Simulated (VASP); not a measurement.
# CaMg5 (F-43m) in VASP: a series of runs

CaMg5 is run at these levels: PBE; tasks: single point, relaxation of cell and atoms.

Program: VASP 6.6.1. These are calculated values, not measurements. Logs are shortened: lines on timing, memory, paths and dates and some standing lists are left out, and cuts for length are marked.

## (1) The cell of the first run

Symmetry: F-43m, No. 216, cubic system. The conventional cell has a = 8.548 Å, b = 8.548 Å, c = 8.548 Å, α = 90.00°, β = 90.00°, γ = 90.00°. Mg (site symmetry -43m) has 12 Mg at 3.54 Å and 4 Ca at 3.70 Å within 4.7 Å. Within 4.0 Å of Mg (site symmetry 3m) lie 9 Mg at 3.02 to 3.54 Å and 3 Ca at 3.54 Å. Within 4.7 Å of Ca (site symmetry -43m) lie 16 Mg at 3.54 to 3.70 Å.

## (2) Single point, PBE

INCAR reads:

```
SYSTEM = CaMg5
PREC = Accurate ; ENCUT = 600
EDIFF = 1E-6 ; ISMEAR = -1
SIGMA = 0.1 ; LREAL = .FALSE.
LASPH = .TRUE. ; NELM = 120
ALGO = Normal ; ISIF = 2
LWAVE = .FALSE. ; LCHARG = .FALSE.
GGA = PE ; NBANDS = 19
GGA_COMPAT = .FALSE.
```

KPOINTS reads:

```
regular mesh
0
G
  8 8 8
  0 0 0
```

POSCAR reads:

```
CaMg5
1.0
    0.0000000000      4.2741525826      4.2741525826
    4.2741525826      0.0000000000      4.2741525826
    4.2741525826      4.2741525826      0.0000000000
Mg Ca
5 1
Direct
    0.2500000000      0.2500000000      0.2500000000
    0.6249672476      0.6249672476      0.6249672476
    0.1250982571      0.6249672476      0.6249672476
    0.6249672476      0.6249672476      0.1250982571
    0.6249672476      0.1250982571      0.6249672476
    0.0000000000      0.0000000000      0.0000000000
```

Potentials or basis: VASP PAW PBE potentials, release 64 (Mg, Ca_sv).

Launch:

```
$ cat potpaw_PBE.64/Mg/POTCAR potpaw_PBE.64/Ca_sv/POTCAR > POTCAR
$ mpirun -np 1 vasp_std > vasp.out
```

OUTCAR:

```text
SYSTEM = CaMg5
   PREC = Accurate
   ENCUT = 600
   EDIFF = 1E-6
   ISMEAR = -1
   LREAL = .FALSE.
   LASPH = .TRUE.
   NELM = 120
   ISIF = 2
   GGA = PE

 ion  position               nearest neighbor table
   1  0.250  0.250  0.250-   3 3.54   4 3.54   5 3.54   2 3.54   2 3.54   2 3.54   3 3.54   3 3.54
                             4 3.54   5 3.54   4 3.54   5 3.54
   2  0.625  0.625  0.625-   3 3.02   4 3.02   5 3.02   3 3.02   5 3.02   4 3.02   1 3.54   1 3.54
                             1 3.54
   3  0.125  0.625  0.625-   2 3.02   4 3.02   5 3.02   5 3.02   4 3.02   2 3.02   1 3.54   1 3.54
                             1 3.54
   4  0.625  0.625  0.125-   2 3.02   3 3.02   5 3.02   5 3.02   3 3.02   2 3.02   1 3.54   1 3.54
                             1 3.54
   5  0.625  0.125  0.625-   2 3.02   3 3.02   4 3.02   3 3.02   4 3.02   2 3.02   1 3.54   1 3.54
                             1 3.54
   6  0.000  0.000  0.000-

  LATTYP: Found a face centered cubic cell.
 ALAT       =     8.5483051652

  Lattice vectors:

 A1 = (   0.0000000000,   4.2741525826,   4.2741525826)
 A2 = (   4.2741525826,   0.0000000000,   4.2741525826)
 A3 = (   4.2741525826,   4.2741525826,   0.0000000000)

Analysis of symmetry for initial positions (statically):
=====================================================================
 Subroutine PRICEL returns:
 Original cell was already a primitive cell.

 Routine SETGRP: Setting up the symmetry group for a
 face centered cubic supercell.

 Subroutine GETGRP returns: Found 24 space group operations
 (whereof 24 operations were pure point group operations)
 out of a pool of 48 trial point group operations.

The static configuration has the point symmetry T_d .

Analysis of symmetry for dynamics (positions and initial velocities):
=====================================================================
 Subroutine PRICEL returns:
 Original cell was already a primitive cell.

 Routine SETGRP: Setting up the symmetry group for a
 face centered cubic supercell.

 Subroutine GETGRP returns: Found 24 space group operations
 (whereof 24 operations were pure point group operations)
 out of a pool of 48 trial point group operations.

The dynamic configuration has the point symmetry T_d .

 Subroutine INISYM returns: Found 24 space group operations
 (whereof 24 operations are pure point group operations),
 and found     1 'primitive' translations

----------------------------------------------------------------------------------------

                                     Primitive cell

  volume of cell :     156.1637

  direct lattice vectors                    reciprocal lattice vectors
     0.000000000  4.274152583  4.274152583    -0.116982253  0.116982253  0.116982253
     4.274152583  0.000000000  4.274152583     0.116982253 -0.116982253  0.116982253
     4.274152583  4.274152583  0.000000000     0.116982253  0.116982253 -0.116982253

  length of vectors
     6.044564550  6.044564550  6.044564550     0.202619206  0.202619206  0.202619206

  position of ions in fractional coordinates (direct lattice)
     0.250000000  0.250000000  0.250000000
     0.624967248  0.624967248  0.624967248
     0.125098257  0.624967248  0.624967248
     0.624967248  0.624967248  0.125098257
     0.624967248  0.125098257  0.624967248
     0.000000000  0.000000000  0.000000000

  ion indices of the primitive-cell ions
   primitive index   ion index
                 1           1
                 2           2
                 3           3
                 4           4
                 5           5
                 6           6

----------------------------------------------------------------------------------------

 KPOINTS: regular mesh

Automatic generation of k-mesh.
 Grid dimensions read from file:
 generate k-points for:    8    8    8

 Generating k-lattice:

  Cartesian coordinates                     Fractional coordinates (reciprocal lattice)
    -0.014622782  0.014622782  0.014622782     0.125000000  0.000000000  0.000000000
     0.014622782 -0.014622782  0.014622782     0.000000000  0.125000000  0.000000000
     0.014622782  0.014622782 -0.014622782     0.000000000  0.000000000  0.125000000

  Length of vectors
     0.025327401  0.025327401  0.025327401

  Shift w.r.t. Gamma in fractional coordinates (k-lattice)
     0.000000000  0.000000000  0.000000000

 Subroutine IBZKPT returns following result:
 ===========================================

 Found     29 irreducible k-points:

 Following reciprocal coordinates:
            Coordinates               Weight
  0.000000  0.000000  0.000000      1.000000
  0.125000  0.000000  0.000000      8.000000
  0.250000  0.000000  0.000000      8.000000
  0.375000  0.000000  0.000000      8.000000
  0.500000  0.000000  0.000000      4.000000
  0.125000  0.125000  0.000000      6.000000
[... 16 lines left out ...]
  0.500000  0.250000  0.125000     48.000000
 -0.375000  0.250000  0.125000     24.000000
 [... further k-points ...]
   k-points           NKPTS =     29   k-points in BZ     NKDIM =     29   number of bands    NBANDS=     19
   number of dos      NEDOS =    301   number of ions     NIONS =      6
   total plane-waves  NPLWV = 110592
   dimension x,y,z NGX =    48 NGY =   48 NGZ =   48
   dimension x,y,z NGXF=    96 NGYF=   96 NGZF=   96
   ions per type =               5   1
   NGX,Y,Z   is equivalent  to a cutoff of  13.20, 13.20, 13.20 a.u.
   NGXF,Y,Z  is equivalent  to a cutoff of  26.40, 26.40, 26.40 a.u.
 SYSTEM =  CaMg5
   PREC   = accura    normal or accurate (medium, high low for compatibility)
   ISTART =      0    job   : 0-new  1-cont  2-samecut
   ICHARG =      2    charge: 1-file 2-atom 10-const
   ISPIN  =      1    spin polarized calculation?
   LNONCOLLINEAR =      F non collinear calculations
   LSORBIT =      F    spin-orbit coupling
   LASPH  =      T    aspherical Exc in radial PAW
   ENCUT  =  600.0 eV  44.10 Ry    6.64 a.u.  12.07 12.07 12.07*2*pi/ulx,y,z
   NELM   =    120;   NELMIN=  2; NELMDL= -5     # of ELM steps
   EDIFF  = 0.1E-05   stopping-criterion for ELM
   LREAL  =      F    real-space projection
   EDIFFG = 0.1E-04   stopping-criterion for IOM
   NSW    =      0    number of steps for IOM
   IBRION =     -1    ionic relax: 0-MD 1-quasi-New 2-CG
   NFREE  =      0    steps in history (QN), initial steepest desc. (CG)
   ISIF   =      2    stress and relaxation
   ISYM   =      2    0-nonsym 1-usesym 2-fastsym
   POTIM  = 0.5000    time-step for ionic-motion
   TEBEG  =    0.0;   TEEND  =   0.0 temperature during run
   PSTRESS=    0.0 pullay stress
   NELECT =      20.0000    total number of electrons
   NUPDOWN=      -1.0000    fix difference up-down
   EMIN   =  10.00;   EMAX   =-10.00  energy-range for DOS
   EFERMI =   0.00;   METHOD = LEGACY
   ISMEAR =    -1;   SIGMA  =   0.10  broadening in eV -4-tet -1-fermi 0-gaus
   EFERMI_NEDOS =   21; number of points for ismear=-14 and -15
   IALGO  =     38    algorithm
   IMIX   =      4    mixing-type and parameters
     AMIX     =   0.40;   BMIX     =  1.00
     AMIX_MAG =   1.60;   BMIX_MAG =  1.00
  volume/ion in A,a.u.               =      26.03       175.64
  Fermi-wavevector in a.u.,A,eV,Ry     =   0.825198  1.559398  9.264910  0.680952
  Thomas-Fermi vector in A             =   1.937015
   LORBIT       =      0    0 simple, 1 ext, 2 COOP (PROOUT), +10 PAW based schemes
   GGA     = PE    functional components
   LHFCALC =     F    Hartree Fock is set to
   AEXX    =    0.0000 exact exchange contribution
   IVDW    =     0    specifies the selected vdW correction
   LEPSILON=     F    determine dielectric tensor
   LRPA    =     F    only Hartree local field effects (RPA)
 non-spin polarized calculation
  energy-cutoff  :      600.00
  volume of cell :      156.16
 maximum number of plane-waves:      5226
   NGX = 25   NGY = 25   NGZ = 25

 number of electron      19.9999999 magnetization

 Free energy of the ion-electron system (eV)
  ---------------------------------------------------
  ext. energy  EPLUGINS =         0.00000000
  ---------------------------------------------------
  free energy    TOTEN  =        -9.65431128 eV

  energy without entropy =       -9.54703713  energy(sigma->0) =       -9.60067420

 E-fermi :   2.4156     XC(G=0):  -8.3130

 val. band max:        2.4152527255   @ k =  -0.2500   0.5000   0.2500
 cond. band min:       2.4164763893   @ k =  -0.3750   0.3750   0.1250
 fundamental gap:      0.0012236638
 Fermi energy:         2.4155532112

 k-point     1 :       0.0000    0.0000    0.0000
  band No.  band energies     occupation
      1     -39.1999      2.00000
      2     -20.2107      2.00000
      3     -20.2107      2.00000
      4     -20.2107      2.00000
      5      -3.9114      2.00000
      6       1.1768      1.99999
[... 11 lines left out ...]
     18       4.5927      0.00000
     19       6.5363      0.00000

 k-point     2 :       0.1250    0.0000    0.0000
  band No.  band energies     occupation
      1     -39.1999      2.00000
      2     -20.2109      2.00000
      3     -20.2107      2.00000
      4     -20.2107      2.00000
      5      -3.8145      2.00000
      6       0.5110      2.00000
[... 11 lines left out ...]
     18       4.8292      0.00000
     19       6.8413      0.00000

 k-point     3 :       0.2500    0.0000    0.0000
  band No.  band energies     occupation
      1     -39.1999      2.00000
      2     -20.2113      2.00000
      3     -20.2108      2.00000
      4     -20.2108      2.00000
      5      -3.5275      2.00000
      6      -0.5313      2.00000
[... 434 lines left out ...]
      1     -39.1999      2.00000
      2     -20.2116      2.00000
      3     -20.2111      2.00000
      4     -20.2109      2.00000
      5      -2.8247      2.00000
      6      -1.2784      2.00000
[... 11 lines left out ...]
     18       6.3438      0.00000
     19       6.5181      0.00000

 k-point    24 :      -0.3750    0.2500    0.1250
  band No.  band energies     occupation
      1     -39.1999      2.00000
      2     -20.2117      2.00000
      3     -20.2112      2.00000
      4     -20.2110      2.00000
      5      -2.4016      2.00000
      6      -1.8501      2.00000
[... 11 lines left out ...]
     18       6.2267      0.00000
     19       6.5106      0.00000

 [... further k-points ...]

------------------------ aborting loop because EDIFF is reached ----------------------------------------

  FORCE on cell =-STRESS in cart. coord.  units (eV):
  Direction    XX          YY          ZZ          XY          YZ          ZX
  --------------------------------------------------------------------------------------
  -------------------------------------------------------------------------------------
  Total       -0.0600895     -0.0600895     -0.0600895      0.0000000     -0.0000000      0.0000000
  in kB       -0.6164943     -0.6164943     -0.6164943      0.0000000     -0.0000000      0.0000000
  external PRESSURE =      -0.6164943 kB  Pullay stress =       0.0000000 kB

 VOLUME and BASIS-vectors are now :
 -----------------------------------------------------------------------------
  energy-cutoff  :      600.00
  volume of cell :      156.16
      direct lattice vectors                 reciprocal lattice vectors
     0.000000000  4.274152583  4.274152583    -0.116982253  0.116982253  0.116982253
     4.274152583  0.000000000  4.274152583     0.116982253 -0.116982253  0.116982253
     4.274152583  4.274152583  0.000000000     0.116982253  0.116982253 -0.116982253

 POSITION                                       TOTAL-FORCE (eV/Angst)
 -----------------------------------------------------------------------------------
      2.13708      2.13708      2.13708        -0.000000     -0.000000     -0.000000
      5.34241      5.34241      5.34241        -0.000604     -0.000604     -0.000604
      5.34241      3.20589      3.20589        -0.000604      0.000604      0.000604
      3.20589      3.20589      5.34241         0.000604      0.000604     -0.000604
      3.20589      5.34241      3.20589         0.000604     -0.000604      0.000604
      0.00000      0.00000      0.00000        -0.000000     -0.000000     -0.000000
 -----------------------------------------------------------------------------------
    total drift:                               -0.000000     -0.000000     -0.000000

  FREE ENERGIE OF THE ION-ELECTRON SYSTEM (eV)
  ---------------------------------------------------
  free  energy   TOTEN  =        -9.6543112760 eV

  energy  without entropy=       -9.5470371290  energy(sigma->0) =       -9.60067420
```

It took 79 s on 1 thread of AMD EPYC 7R13 (Zen 3), shared host; peak memory 0.35 GiB.

What came out:

- Free energy: -9.6543 eV
- Pressure: -0.1 GPa
- Band gap on the k mesh: zero (bands 10 and 11 overlap by 0.81 eV)

Levels at points of the mesh, in eV from the Fermi level:
| k point | band 7 | band 8 | band 9 | band 10 | band 11 | band 12 | band 13 | band 14 |
| --- | --- | --- | --- | --- | --- | --- | --- | --- |
| (0.00, 0.00, 0.00) | -0.86 | -0.86 | -0.86 | 0.05 | 0.05 | 0.05 | 0.05 | 0.57 |
| (0.50, 0.00, 0.00) | -1.55 | -1.22 | -1.22 | -0.43 | -0.43 | 0.09 | 1.54 | 1.54 |
| (0.50, 0.50, 0.00) | -2.64 | -2.09 | -2.09 | -1.61 | 1.61 | 1.89 | 1.89 | 2.29 |

## (3) Relaxation of cell and atoms, PBE

This run uses another cell than the first one, of 16.86 Å³/atom.

INCAR reads:

```
SYSTEM = CaMg5
ALGO = Normal ; EDIFF = 1E-7
EDIFFG = -0.01 ; ENCUT = 600
GGA = PE ; GGA_COMPAT = .FALSE.
IBRION = 2 ; ISIF = 3
ISMEAR = -1 ; LASPH = .TRUE.
LCHARG = .FALSE. ; LREAL = .FALSE.
LWAVE = .FALSE. ; NELM = 120
NELMIN = 4 ; NSW = 80
PREC = Accurate ; SIGMA = 0.1
```

KPOINTS reads:

```
k-points
0
G
  8 8 8
  0 0 0
```

POSCAR reads:

```
CaMg5
1.0
    0.0000000000      3.6981920000      3.6981920000
    3.6981920000      0.0000000000      3.6981920000
    3.6981920000      3.6981920000      0.0000000000
Mg Ca
5 1
Direct
    0.2500000000      0.2500000000      0.2500000000
    0.6250000000      0.6250000000      0.6250000000
    0.1250000000      0.6250000000      0.6250000000
    0.6250000000      0.6250000000      0.1250000000
    0.6250000000      0.1250000000      0.6250000000
    0.0000000000      0.0000000000      0.0000000000
```

Potentials or basis: VASP PAW PBE potentials, release 64 (Mg, Ca_sv).

Launch:

```
$ cat potpaw_PBE.64/Mg/POTCAR potpaw_PBE.64/Ca_sv/POTCAR > POTCAR
$ mpirun -np 1 vasp_std > vasp.out
```

Wall time 4.5 min (1 thread of AMD EPYC 7R13 (Zen 3), shared host); peak memory 0.27 GiB.

Results (log left out):

```yaml
Free_energy: -9.6510 eV
Relaxed_volume: 25.94 Å³/atom
Relaxed_cell: a = 6.038 Å, b = 6.038 Å, c = 6.038 Å, α = 60.00°, β = 60.00°, γ = 60.00°
Space_group_after_relaxing_to_0.1_Å: F-43m (No. 216)
Energy_gained_by_relaxing: 632.9 meV/atom
Ionic_steps: 7
Pressure_after_relaxing: 0.0 GPa
Band_gap_on_the_k_mesh: zero (bands 10 and 11 overlap by 0.81 eV)
```

The path:
| step | energy change (eV) | largest force (eV/Å) | pressure (GPa) | volume (Å³) |
| --- | --- | --- | --- | --- |
| 1 | 0.0000 | 0.1211 | 31.55 | 101.16 |
| 2 | -3.7940 | 0.0579 | -0.42 | 157.96 |
| 3 | -3.7966 | 0.0565 | 0.14 | 155.18 |
| 4 | -3.7966 | 0.0571 | -0.12 | 156.42 |
| 5 | -3.7973 | 0.0311 | -0.03 | 155.99 |
| 6 | -3.7975 | 0.0106 | 0.04 | 155.66 |
| 7 | -3.7975 | 0.0096 | 0.04 | 155.65 |

Final structure:
```xyz
6
Lattice="0.0000 4.2694 4.2694 4.2694 0.0000 4.2694 4.2694 4.2694 0.0000" Properties=species:S:1:pos:R:3 pbc="T T T"
Mg    2.1347    2.1347    2.1347
Mg    5.3358    5.3358    5.3358
Mg    5.3358    3.2030    3.2030
Mg    3.2030    3.2030    5.3358
Mg    3.2030    5.3358    3.2030
Ca    0.0000    0.0000    0.0000
```

Levels at points of the mesh, in eV from the Fermi level:
```
           k point  band 7  band 8  band 9  band 10  band 11  band 12  band 13  band 14
(0.00, 0.00, 0.00)   -0.86   -0.86   -0.86     0.05     0.05     0.05     0.05     0.57
(0.50, 0.00, 0.00)   -1.55   -1.22   -1.22    -0.43    -0.43     0.09     1.54     1.54
(0.50, 0.50, 0.00)   -2.64   -2.10   -2.10    -1.61     1.61     1.89     1.89     2.29
```

Caveat: the volume moved by over 15 % at a fixed basis, so the end points are rough.
